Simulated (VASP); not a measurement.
Computed with modified Becke-Johnson potential (mBJ), VASP's PBE PAW potentials (set 64) (plane waves; VASP).

A VASP calculation is set up with these files.

### INCAR
```
! general
SYSTEM   =  ZnS
PREC     =  Accurate
ENCUT    =  400
LREAL    =  .FALSE.
LASPH    =  .TRUE.

! electronic loop
EDIFF    =  1E-6
NELM     =  200
ALGO     =  Normal
LMAXMIX  =  4
LMIXTAU  =  .TRUE.

! smearing
ISMEAR   =  0
SIGMA    =  0.05

! functional
METAGGA  =  MBJ

! ions
ISIF     =  0

! output
LWAVE    =  .FALSE.
LCHARG   =  .FALSE.
LORBIT   =  11
```

**KPOINTS**
```
Automatic mesh
0
Gamma
4 6 6
0 0 0
```

File POSCAR:
```
ZnS
1
    5.4567099980     0.0000000000     0.0000000000
    0.0000000000     3.8643866715     0.0000000000
    0.0000000000     0.0000000000     3.7397835830
Zn S
2 2
Direct
  0.9971294340   0.0000000000   0.0000000000
  0.4971294340   0.5000000000   0.5000000000
  0.2528705660   0.0000000000   0.5000000000
  0.7528705660   0.5000000000   0.0000000000
```

KPOINTS_OPT:
```
k-points along high-symmetry lines
15
Line-mode
Reciprocal
  0.000000   0.000000   0.000000 ! GAMMA
  0.500000   0.500000   0.000000 ! S

  0.000000   0.000000   0.000000 ! GAMMA
  0.000000   0.000000   0.500000 ! Z

  0.000000   0.000000   0.000000 ! GAMMA
  0.500000   0.000000   0.000000 ! X

  0.000000   0.000000   0.000000 ! GAMMA
  0.000000   0.500000   0.000000 ! Y

  0.000000   0.000000   0.000000 ! GAMMA
  0.500000   0.000000   0.500000 ! U

  0.000000   0.000000   0.000000 ! GAMMA
  0.000000   0.500000   0.500000 ! T

  0.500000   0.500000   0.000000 ! S
  0.500000   0.500000   0.500000 ! R

  0.000000   0.000000   0.500000 ! Z
  0.500000   0.500000   0.500000 ! R
```

POTCAR, in this order: Zn S (PBE.64 set). Program: vasp_std. Read from the step before: WAVECAR.

The run wrote:

### OUTCAR
```
 ion  position               nearest neighbor table
   1  0.997  0.000  0.000-   3 2.33   3 2.33   4 2.35   4 2.35
   2  0.497  0.500  0.500-   4 2.33   4 2.33   3 2.35   3 2.35
   3  0.253  0.000  0.500-   1 2.33   1 2.33   2 2.35   2 2.35
   4  0.753  0.500  0.000-   2 2.33   2 2.33   1 2.35   1 2.35
  LATTYP: Found a simple orthorhombic cell.
 ALAT       =     3.7397835830
 B/A-ratio  =     1.0333182618
 C/A-ratio  =     1.4590977999
 Subroutine PRICEL returns following result:
  LATTYP: Found a body centered orthorhombic cell.
 ALAT       =     3.7397835830
 B/A-ratio  =     1.0333182618
 C/A-ratio  =     1.4590977999
 Subroutine GETGRP returns: Found  4 space group operations
The static configuration has the point symmetry C_2v.
The dynamic configuration has the point symmetry C_2v.
 Subroutine INISYM returns: Found  4 space group operations
 Subroutine IBZKPT returns following result:
 Found     48 irreducible k-points:

 Following reciprocal coordinates:
            Coordinates               Weight
  0.000000  0.000000  0.000000      1.000000
  0.250000  0.000000  0.000000      2.000000
...
```

File OSZICAR:
```
       N       E                     dE             d eps       ncg     rms          rms(c)
DAV:   1     0.259633590449E+03    0.25963E+03   -0.39535E+00  2666   0.353E+01    0.821E+00
DAV:   2     0.259136961259E+03   -0.49663E+00   -0.48146E+00  2472   0.234E+01    0.262E+01
DAV:   3     0.258611517862E+03   -0.52544E+00   -0.50193E-01  2190   0.579E+00    0.308E+01
DAV:   4     0.259368329729E+03    0.75681E+00   -0.64806E-01  2128   0.689E+00    0.185E+01
DAV:   5     0.261034826556E+03    0.16665E+01   -0.49821E-01  2128   0.537E+00    0.100E+01
DAV:   6     0.261345104661E+03    0.31028E+00   -0.40290E-02  2196   0.176E+00    0.989E+00
DAV:   7     0.261001123441E+03   -0.34398E+00   -0.38252E-02  2112   0.110E+00    0.128E+01
DAV:   8     0.262460941797E+03    0.14598E+01   -0.23802E-01  2176   0.506E+00    0.738E+00
DAV:   9     0.262335823888E+03   -0.12512E+00   -0.17687E-01  2168   0.501E+00    0.131E+00
DAV:  10     0.262521112980E+03    0.18529E+00   -0.10053E-02  2274   0.109E+00    0.730E-01
DAV:  11     0.262553130107E+03    0.32017E-01   -0.29700E-03  2724   0.596E-01    0.606E-01
DAV:  12     0.262643811802E+03    0.90682E-01   -0.27623E-03  2196   0.381E-01    0.297E-01
DAV:  13     0.262596273823E+03   -0.47538E-01   -0.93037E-04  2412   0.301E-01    0.754E-01
DAV:  14     0.262653134265E+03    0.56860E-01   -0.59288E-04  2196   0.205E-01    0.432E-01
DAV:  15     0.262688306226E+03    0.35172E-01   -0.22351E-04  2448   0.121E-01    0.243E-01
DAV:  16     0.262716065816E+03    0.27760E-01   -0.11324E-04  2534   0.112E-01    0.161E-01
DAV:  17     0.262723649315E+03    0.75835E-02   -0.31495E-05  2184   0.617E-02    0.660E-02
DAV:  18     0.262721844820E+03   -0.18045E-02   -0.12205E-05  2154   0.274E-02    0.119E-01
DAV:  19     0.262725494101E+03    0.36493E-02   -0.22445E-06  1860   0.145E-02    0.841E-02
DAV:  20     0.262729230104E+03    0.37360E-02   -0.10743E-06  1404   0.111E-02    0.422E-02
DAV:  21     0.262729727263E+03    0.49716E-03   -0.12017E-06  1408   0.925E-03    0.342E-02
DAV:  22     0.262730699464E+03    0.97220E-03   -0.32622E-07  1098   0.524E-03    0.211E-02
DAV:  23     0.262731731059E+03    0.10316E-02   -0.99288E-08  1092   0.253E-03    0.101E-02
DAV:  24     0.262732745050E+03    0.10140E-02   -0.61768E-08  1080   0.294E-03    0.178E-03
DAV:  25     0.262732598414E+03   -0.14664E-03   -0.37372E-08  1092   0.226E-03    0.790E-04
DAV:  26     0.262732615093E+03    0.16678E-04   -0.88217E-09  1092   0.147E-03    0.780E-04
DAV:  27     0.262732548488E+03   -0.66604E-04   -0.37811E-09  1092   0.975E-04    0.187E-03
DAV:  28     0.262732539497E+03   -0.89917E-05   -0.26512E-09  1092   0.656E-04    0.208E-03
DAV:  29     0.262732493917E+03   -0.45580E-04   -0.12417E-09  1092   0.300E-04    0.143E-03
DAV:  30     0.262732488454E+03   -0.54630E-05   -0.40806E-10  1092   0.154E-04    0.136E-03
DAV:  31     0.262732500931E+03    0.12477E-04   -0.21447E-10  1092   0.123E-04    0.139E-03
DAV:  32     0.262732437253E+03   -0.63678E-04   -0.11980E-10  1092   0.119E-04    0.333E-04
DAV:  33     0.262732414435E+03   -0.22819E-04   -0.56710E-11  1092   0.707E-05    0.216E-04
DAV:  34     0.262732401473E+03   -0.12961E-04   -0.28393E-11  1092   0.464E-05    0.137E-04
DAV:  35     0.262732397441E+03   -0.40329E-05   -0.46328E-12  1092   0.229E-05    0.112E-04
DAV:  36     0.262732393406E+03   -0.40343E-05    0.71898E-13  1092   0.204E-05    0.704E-05
DAV:  37     0.262732390719E+03   -0.26876E-05    0.75026E-13  1092   0.139E-05    0.291E-05
DAV:  38     0.262732390348E+03   -0.37046E-06    0.12248E-12  1092   0.731E-06
   1 F= 0.26273239E+03 E0= 0.26273239E+03  d E =-.748713E-13
       N       E                     dE             ncg
       N       E                     dE             ncg
       N       E                     dE             ncg
```

**OUTCAR**
```
------------------------ aborting loop because EDIFF is reached ----------------------------------------
  volume of cell :       78.86
      direct lattice vectors                 reciprocal lattice vectors
     5.456709998  0.000000000  0.000000000     0.183260609  0.000000000  0.000000000
     0.000000000  3.864386672  0.000000000     0.000000000  0.258773276  0.000000000
     0.000000000  0.000000000  3.739783583     0.000000000  0.000000000  0.267395152
  FREE ENERGIE OF THE ION-ELECTRON SYSTEM (eV)
  ---------------------------------------------------
  free  energy   TOTEN  =       262.7323903482 eV

  energy  without entropy=      262.7323903482  energy(sigma->0) =      262.73239035

     CMBJ =    1.0000

     CMBJA=   -0.0120

     CMBJB=    1.0230

     CMBJE=    0.5000

    CMBJ =    1.2883

 total charge

# of ion       s       p       d       tot
------------------------------------------
    1        0.414   0.415   9.821  10.651
    2        0.414   0.415   9.821  10.651
    3        1.395   2.660   0.000   4.054
    4        1.395   2.660   0.000   4.054
--------------------------------------------------
tot          3.618   6.150  19.643  29.411
```
(Selected blocks of OUTCAR.)

OUTCAR:
```
 val. band max:        2.4423560906   @ k =   0.0000   0.0000   0.0000

 cond. band min:       6.0166695974   @ k =   0.0000   0.0000   0.0000


 Fermi energy:         2.6751923839

 k-point     1 :       0.0000    0.0000    0.0000
  band No.  band energies     occupation
      1     -10.6898      2.00000
      2      -9.6229      2.00000
      3      -3.5361      2.00000
      4      -3.5342      2.00000
      5      -3.5154      2.00000
      6      -3.4408      2.00000
      7      -3.1825      2.00000
      8      -3.1639      2.00000
      9      -2.9084      2.00000
     10      -2.9045      2.00000
     11      -2.8373      2.00000
     12      -2.7498      2.00000
     13      -1.7171      2.00000
     14       0.2095      2.00000
     15       0.5413      2.00000
     16       2.2673      2.00000
     17       2.2971      2.00000
     18       2.4424      2.00000
     19       6.0167      0.00000
     20       6.8672      0.00000
     21       7.8089      0.00000
     22       9.6898      0.00000

 k-point     2 :       0.2500    0.0000    0.0000
  band No.  band energies     occupation
      1     -10.5521      2.00000
      2      -9.8021      2.00000
      3      -3.5412      2.00000
      4      -3.4940      2.00000
      5      -3.4799      2.00000
      6      -3.4767      2.00000
      7      -3.2442      2.00000
      8      -3.2350      2.00000
      9      -2.9246      2.00000
     10      -2.8979      2.00000
     11      -2.8946      2.00000
     12      -2.8471      2.00000
     13      -1.0882      2.00000
     14       0.4763      2.00000
     15       0.7895      2.00000
     16       1.5053      2.00000
     17       1.9059      2.00000
     18       2.1154      2.00000
     19       6.9445      0.00000
     20       7.1907      0.00000
     21       8.0452      0.00000
     22       9.2794      0.00000

 k-point     3 :       0.5000    0.0000    0.0000
  band No.  band energies     occupation
      1     -10.1983      2.00000
...
```

mBJ is a potential without an energy functional, so only the levels count.

The compound is ZnS in the zinc blende structure. This cell is a film held at an in-plane strain of +2 % and +2 %.
